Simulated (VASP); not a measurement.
# AlRh in VASP: work function with PBEsol+D3(BJ)

Aim: the work function of AlRh with PBEsol+D3(BJ).

All numbers are computed with VASP 6.6.1; they aren't measurements. Logs are shortened: lines on timing, memory, paths and dates and some standing lists are left out, and cuts for length are marked.

### 1 The structure

The cell holds a slab with vacuum, 12 atoms: a = 2.943 Å, b = 4.162 Å, c = 24.405 Å, α = 90.00°, β = 90.00°, γ = 90.00°.

The cell was built by a generator and needn't be a form met in nature.

### 2 Work function, PBEsol+D3(BJ)

INCAR reads:

```
PREC = Accurate
ENCUT = 520
EDIFF = 1E-6
ISMEAR = 1
SIGMA = 0.1
LREAL = F
LASPH = T
NELM = 80
ALGO = Fast
ISIF = 2
LWAVE = F
LCHARG = T
LDIPOL = T
IDIPOL = 3
DIPOL = 0.5 0.5 0.500
GGA = PS
IVDW = 12
LVHAR = T
LVACPOTAV = T
KPAR = 4
```

KPOINTS reads:

```
regular mesh
0
Gamma
  13 9 1
```

POSCAR reads:

```
AlRh                                    
1.0
    2.9429600000      0.0000000000      0.0000000000
    0.0000000000      4.1619739000      0.0000000000
    0.0000000000      0.0000000000     24.4049543900
  Rh              Al            
     6     6
Direct
     0.0000000000000000    0.0000000000000000    0.2895216179850331
     0.0000000000000000    0.5000000000000000    0.3733287971495849
     0.0000000000000000    0.0000000000000000    0.4575249685127719
     0.0000000000000000    0.5000000000000000    0.5424750314872280
     0.0000000000000000    0.0000000000000000    0.6266671228504184
     0.0000000000000000    0.5000000000000000    0.7104783820149668
     0.5000000000000000    0.5000000000000000    0.2817099567618775
     0.5000000000000000    0.0000000000000000    0.3707491894379690
     0.5000000000000000    0.5000000000000000    0.4570652879543848
     0.5000000000000000    0.0000000000000000    0.5429347120456151
     0.5000000000000000    0.5000000000000000    0.6292467305620346
     0.5000000000000000    0.0000000000000000    0.7182900432381225
```

Potentials or basis: VASP PAW PBE potentials, release 64 (Rh_pv, Al).

On the command line:

```sh
cat potpaw_PBE.64/Rh_pv/POTCAR potpaw_PBE.64/Al/POTCAR > POTCAR
mpirun -np 4 vasp_std > vasp.out
```

OUTCAR:

```text
PREC = Accurate
   ENCUT = 520
   EDIFF = 1E-6
   ISMEAR = 1
   LREAL = F
   LASPH = T
   NELM = 80
   ISIF = 2
   GGA = PS
   IVDW = 12
 IVDW          = 12

 ion  position               nearest neighbor table
   1  0.000  0.000  0.290-   8 2.47   8 2.47   7 2.56   7 2.56   7 2.56   7 2.56   2 2.92   2 2.92

   2  0.000  0.500  0.373-   9 2.52   9 2.52   8 2.55   8 2.55   8 2.55   8 2.55   7 2.68   7 2.68
                             1 2.92   1 2.92   3 2.92   3 2.92
   3  0.000  0.000  0.458-   9 2.55   9 2.55   9 2.55   9 2.55  10 2.55  10 2.55   8 2.58   8 2.58
                             2 2.92   2 2.92   4 2.94   4 2.94
   4  0.000  0.500  0.542-  10 2.55  10 2.55  10 2.55  10 2.55   9 2.55   9 2.55  11 2.58  11 2.58
                             5 2.92   5 2.92   3 2.94   3 2.94
   5  0.000  0.000  0.627-  10 2.52  10 2.52  11 2.55  11 2.55  11 2.55  11 2.55  12 2.68  12 2.68
                             6 2.92   6 2.92   4 2.92   4 2.92
   6  0.000  0.500  0.710-  11 2.47  11 2.47  12 2.56  12 2.56  12 2.56  12 2.56   5 2.92   5 2.92

   7  0.500  0.500  0.282-   1 2.56   1 2.56   1 2.56   1 2.56   2 2.68   2 2.68   8 3.01   8 3.01

   8  0.500  0.000  0.371-   1 2.47   1 2.47   2 2.55   2 2.55   2 2.55   2 2.55   3 2.58   3 2.58
                             9 2.96   9 2.96   7 3.01   7 3.01
   9  0.500  0.500  0.457-   2 2.52   2 2.52   3 2.55   3 2.55   3 2.55   3 2.55   4 2.55   4 2.55
                            10 2.95  10 2.95   8 2.96   8 2.96
  10  0.500  0.000  0.543-   5 2.52   5 2.52   4 2.55   4 2.55   4 2.55   4 2.55   3 2.55   3 2.55
                             9 2.95   9 2.95  11 2.96  11 2.96
  11  0.500  0.500  0.629-   6 2.47   6 2.47   5 2.55   5 2.55   5 2.55   5 2.55   4 2.58   4 2.58
                            10 2.96  10 2.96  12 3.01  12 3.01
  12  0.500  0.000  0.718-   6 2.56   6 2.56   6 2.56   6 2.56   5 2.68   5 2.68  11 3.01  11 3.01

  LATTYP: Found a simple orthorhombic cell.
 ALAT       =     2.9429600000
 B/A-ratio  =     1.4142135469
 C/A-ratio  =     8.2926558261

  Lattice vectors:

 A1 = (   2.9429600000,   0.0000000000,   0.0000000000)
 A2 = (   0.0000000000,   4.1619739000,   0.0000000000)
 A3 = (   0.0000000000,   0.0000000000,  24.4049543900)

Analysis of symmetry for initial positions (statically):
=====================================================================
 Subroutine PRICEL returns:
 Original cell was already a primitive cell.

 Routine SETGRP: Setting up the symmetry group for a
 simple orthorhombic supercell.

 Subroutine GETGRP returns: Found  8 space group operations
 (whereof  4 operations were pure point group operations)
 out of a pool of  8 trial point group operations.

The static configuration has the point symmetry C_2v.
 The point group associated with its full space group is D_2h.

Analysis of symmetry for dynamics (positions and initial velocities):
=====================================================================
 Subroutine PRICEL returns:
 Original cell was already a primitive cell.

 Routine SETGRP: Setting up the symmetry group for a
 simple orthorhombic supercell.

 Subroutine GETGRP returns: Found  8 space group operations
 (whereof  4 operations were pure point group operations)
 out of a pool of  8 trial point group operations.

The dynamic configuration has the point symmetry C_2v.
 The point group associated with its full space group is D_2h.

 Subroutine INISYM returns: Found  8 space group operations
 (whereof  4 operations are pure point group operations),
 and found     1 'primitive' translations

----------------------------------------------------------------------------------------

                                     Primitive cell

  volume of cell :     298.9246

  direct lattice vectors                    reciprocal lattice vectors
     2.942960000  0.000000000  0.000000000     0.339793949  0.000000000  0.000000000
     0.000000000  4.161973900  0.000000000     0.000000000  0.240270608  0.000000000
     0.000000000  0.000000000 24.404954390     0.000000000  0.000000000  0.040975287

  length of vectors
     2.942960000  4.161973900 24.404954390     0.339793949  0.240270608  0.040975287

  position of ions in fractional coordinates (direct lattice)
     0.000000000  0.000000000  0.289521618
     0.000000000  0.500000000  0.373328797
     0.000000000  0.000000000  0.457524969
     0.000000000  0.500000000  0.542475031
     0.000000000  0.000000000  0.626667123
     0.000000000  0.500000000  0.710478382
[... 41 lines left out ...]
     0.000000000  0.000000000  0.000000000

 Subroutine IBZKPT returns following result:
 ===========================================

 Found     35 irreducible k-points:

 Following reciprocal coordinates:
            Coordinates               Weight
  0.000000  0.000000  0.000000      1.000000
  0.076923  0.000000  0.000000      2.000000
  0.153846  0.000000  0.000000      2.000000
  0.230769  0.000000  0.000000      2.000000
  0.307692  0.000000  0.000000      2.000000
  0.384615  0.000000  0.000000      2.000000
[... 16 lines left out ...]
  0.076923  0.333333  0.000000      4.000000
  0.153846  0.333333  0.000000      4.000000
 [... further k-points ...]
   k-points           NKPTS =     35   k-points in BZ     NKDIM =     35   number of bands    NBANDS=     64
   number of dos      NEDOS =    301   number of ions     NIONS =     12
   total plane-waves  NPLWV = 147456
   dimension x,y,z NGX =    24 NGY =   32 NGZ =  192
   dimension x,y,z NGXF=    48 NGYF=   64 NGZF=  384
   ions per type =               6   6
   NGX,Y,Z   is equivalent  to a cutoff of  13.56, 12.78, 13.08 a.u.
   NGXF,Y,Z  is equivalent  to a cutoff of  27.11, 25.56, 26.16 a.u.
 SYSTEM =  unknown system
   PREC   = accura    normal or accurate (medium, high low for compatibility)
   ISTART =      0    job   : 0-new  1-cont  2-samecut
   ICHARG =      2    charge: 1-file 2-atom 10-const
   ISPIN  =      1    spin polarized calculation?
   LNONCOLLINEAR =      F non collinear calculations
   LSORBIT =      F    spin-orbit coupling
   LASPH  =      T    aspherical Exc in radial PAW
   ENCUT  =  520.0 eV  38.22 Ry    6.18 a.u.   5.47  7.74 45.38*2*pi/ulx,y,z
   NELM   =     80;   NELMIN=  2; NELMDL= -5     # of ELM steps
   EDIFF  = 0.1E-05   stopping-criterion for ELM
   LREAL  =      F    real-space projection
   EDIFFG = 0.1E-04   stopping-criterion for IOM
   NSW    =      0    number of steps for IOM
   IBRION =     -1    ionic relax: 0-MD 1-quasi-New 2-CG
   NFREE  =      0    steps in history (QN), initial steepest desc. (CG)
   ISIF   =      2    stress and relaxation
   ISYM   =      2    0-nonsym 1-usesym 2-fastsym
   POTIM  = 0.5000    time-step for ionic-motion
   TEBEG  =    0.0;   TEEND  =   0.0 temperature during run
   PSTRESS=    0.0 pullay stress
   NELECT =     108.0000    total number of electrons
   NUPDOWN=      -1.0000    fix difference up-down
   EMIN   =  10.00;   EMAX   =-10.00  energy-range for DOS
   EFERMI =   0.00;   METHOD = LEGACY
   ISMEAR =     1;   SIGMA  =   0.10  broadening in eV -4-tet -1-fermi 0-gaus
   EFERMI_NEDOS =   21; number of points for ismear=-14 and -15
   IALGO  =     68    algorithm
   IMIX   =      4    mixing-type and parameters
     AMIX     =   0.40;   BMIX     =  1.00
     AMIX_MAG =   1.60;   BMIX_MAG =  1.00
  volume/ion in A,a.u.               =      24.91       168.10
  Fermi-wavevector in a.u.,A,eV,Ry     =   1.165992  2.203405 18.497624  1.359537
  Thomas-Fermi vector in A             =   2.302511
   LORBIT       =      0    0 simple, 1 ext, 2 COOP (PROOUT), +10 PAW based schemes
   GGA     = PS    functional components
   LHFCALC =     F    Hartree Fock is set to
   AEXX    =    0.0000 exact exchange contribution
   IVDW    =    12    specifies the selected vdW correction
   LEPSILON=     F    determine dielectric tensor
   LRPA    =     F    only Hartree local field effects (RPA)
 non-spin polarized calculation
 RMM-DIIS sequential band-by-band and
 Methfessel and Paxton  Order N= 1 SIGMA  =   0.10
  energy-cutoff  :      520.00
  volume of cell :      298.92
 maximum number of plane-waves:      8123
 NGX is ok and might be reduce to    24
   NGX = 11   NGY = 15   NGZ = 91

 number of electron     108.0000002 magnetization

 dipolmoment           0.000000      0.000000      0.001160 electrons x Angstroem

 Free energy of the ion-electron system (eV)
  ---------------------------------------------------
  ext. energy  EPLUGINS =         0.00000000
  ---------------------------------------------------
  free energy    TOTEN  =       -83.34756615 eV

  energy without entropy =      -83.35074587  energy(sigma->0) =      -83.34862606

 E-fermi :   3.5803     XC(G=0):  -7.4775

 val. band max:        3.5588019402   @ k =   0.3846   0.1111   0.0000
 cond. band min:       3.6022568842   @ k =   0.2308   0.0000   0.0000
 fundamental gap:      0.0434549440
 Fermi energy:         3.5803393141

 k-point     1 :       0.0000    0.0000    0.0000
  band No.  band energies     occupation
      1     -43.0428      2.00000
      2     -43.0240      2.00000
      3     -42.9683      2.00000
      4     -42.9506      2.00000
      5     -42.9092      2.00000
      6     -42.8944      2.00000
[... 1597 lines left out ...]
     63       8.7590      0.00000
     64       8.9731      0.00000

 [... further k-points ...]

------------------------ aborting loop because EDIFF is reached ----------------------------------------

 Edisp (eV)   -4.93024

 E8    (eV) :    -3.3770

  FORCE on cell =-STRESS in cart. coord.  units (eV):
  Direction    XX          YY          ZZ          XY          YZ          ZX
  --------------------------------------------------------------------------------------
  -------------------------------------------------------------------------------------
  Total      -6.41337    -4.57624    -0.15670     0.00000     0.00000     0.00000
  in kB     -34.37439   -24.52777    -0.83990     0.00000     0.00000     0.00000
  external pressure =      -19.91 kB  Pullay stress =        0.00 kB

 VOLUME and BASIS-vectors are now :
 -----------------------------------------------------------------------------
  energy-cutoff  :      520.00
  volume of cell :      298.92
      direct lattice vectors                 reciprocal lattice vectors
     2.942960000  0.000000000  0.000000000     0.339793949  0.000000000  0.000000000
     0.000000000  4.161973900  0.000000000     0.000000000  0.240270608  0.000000000
     0.000000000  0.000000000 24.404954390     0.000000000  0.000000000  0.040975287

 POSITION                                       TOTAL-FORCE (eV/Angst)
 -----------------------------------------------------------------------------------
      0.00000      0.00000      7.06576         0.000000      0.000000      0.002186
      0.00000      2.08099      9.11107         0.000000      0.000000      0.003914
      0.00000      0.00000     11.16588         0.000000      0.000000      0.001684
      0.00000      2.08099     13.23908         0.000000      0.000000     -0.001684
      0.00000      0.00000     15.29378         0.000000      0.000000     -0.003914
      0.00000      2.08099     17.33919         0.000000      0.000000     -0.002186
      1.47148      2.08099      6.87512         0.000000      0.000000     -0.002543
      1.47148      0.00000      9.04812         0.000000      0.000000     -0.001398
      1.47148      2.08099     11.15466         0.000000      0.000000      0.005147
      1.47148      0.00000     13.25030         0.000000      0.000000     -0.005147
      1.47148      2.08099     15.35674         0.000000      0.000000      0.001398
      1.47148      0.00000     17.52984         0.000000      0.000000      0.002543
 -----------------------------------------------------------------------------------
    total drift:                                0.000000      0.000000      0.257950

  FREE ENERGIE OF THE ION-ELECTRON SYSTEM (eV)
  ---------------------------------------------------
  free  energy   TOTEN  =       -88.2778094837 eV

  energy  without entropy=      -88.2809892099  energy(sigma->0) =      -88.27886939

 vacuum level on the upper side and lower side of the slab         8.577         8.560
```

Wall time 3.7 min (4 MPI ranks of Intel Xeon Platinum 8488C (Sapphire Rapids), shared host); peak memory 0.67 GiB.

Results:

* Free energy: -88.2778 eV
* Largest force: 0.005 eV/Å
* Band gap on the k mesh: none (metal or under the smearing width)
* Dispersion energy per atom: -0.411 eV
* Work function of the upper face: 5.00 eV
* Work function of the lower face: 4.98 eV

Forces in eV/Å, atoms in the order of the input:
```
Rh   0.000  0.000  0.002
Rh   0.000  0.000  0.004
Rh   0.000  0.000  0.002
Rh   0.000  0.000 -0.002
Rh   0.000  0.000 -0.004
Rh   0.000  0.000 -0.002
Al   0.000  0.000 -0.003
Al   0.000  0.000 -0.001
Al   0.000  0.000  0.005
Al   0.000  0.000 -0.005
Al   0.000  0.000  0.001
Al   0.000  0.000  0.003
```

Caveat: the PAW data sets were made with another functional, which shifts forces and pressure a little.
